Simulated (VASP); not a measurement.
Set up this calculation in VASP 6.6.1, as the native input.

| Quantity | Value |
| --- | --- |
| Task | relaxation of cell and atoms |
| Functional | PBE |
| Potentials or basis | VASP PAW PBE potentials, release 64 (Nb_sv, Si, N) |
| Cutoff | 520 eV |
| k mesh | 5 × 5 × 5 |
| Occupations | gaussian, width 0.15 eV |
| Spin | no spin polarisation |
| Further INCAR settings | PREC = Normal; ALGO = Fast; EDIFF = 0.0001; IBRION = 2; EDIFFG = -0.08; NSW = 24; ISIF = 3 |

The structure of NbSiN3 lies in POSCAR:

```
NbSiN3
1.0
   -1.8611518800      1.8611518800      4.2222821100
    1.8611518800     -1.8611518800      4.2222821100
    1.8611518800      1.8611518800     -4.2222821100
Nb Si N
1 1 3
Direct
    0.3361000100      0.3361000100      0.0000000000
    0.0000000000      0.0000000000      0.0000000000
    0.7702000100      0.7702000100      0.0000000000
    0.6007999900      0.1007999900      0.5000000000
    0.1007999900      0.6007999900      0.5000000000
```

The cell was built by a generator and needn't be a form met in nature.

These files were run (other wordings do the same):

INCAR

```
PREC = Normal ; ENCUT = 520
EDIFF = 1E-4 ; ISMEAR = 0
SIGMA = 0.15 ; LREAL = F
LASPH = T ; NELM = 60
ALGO = Fast ; ISIF = 3
LWAVE = F ; LCHARG = F
GGA = PE ; IBRION = 2
NSW = 24 ; EDIFFG = -0.08
```

KPOINTS

```
regular mesh
0
Gamma
  5 5 5
```

Potentials or basis: VASP PAW PBE potentials, release 64 (Nb_sv, Si, N).

The run is started by

```bash
$ cat potpaw_PBE.64/Nb_sv/POTCAR potpaw_PBE.64/Si/POTCAR potpaw_PBE.64/N/POTCAR > POTCAR
$ mpirun -np 1 vasp_std > vasp.out
```

Results of the run:

- Relaxed volume: 12.03 Å³/atom
- Relaxed cell: a = 5.601 Å, b = 5.601 Å, c = 5.601 Å, α = 144.08°, β = 144.08°, γ = 51.71°
- Space group after relaxing (to 0.05 Å): I4mm (No. 107)
- Energy gained by relaxing: 1245.0 meV/atom
- Ionic steps: 20
- Pressure after relaxing: 0.3 GPa
- Largest force after relaxing: 0.070 eV/Å
- Band gap on the k mesh: 0.58 eV, indirect (least direct gap 0.79 eV)

Caveat: the k mesh is coarse (spacing up to 0.48 Å⁻¹), so the values aren't converged; an odd mesh through Γ misses points on the zone boundary, where band edges often lie.

Run time: 5.8 min on 1 thread of Intel(R) Xeon(R) Platinum 8259CL CPU @ 2.50GHz (Skylake/Cascade Lake), on a shared host, peak memory 0.18 GiB.
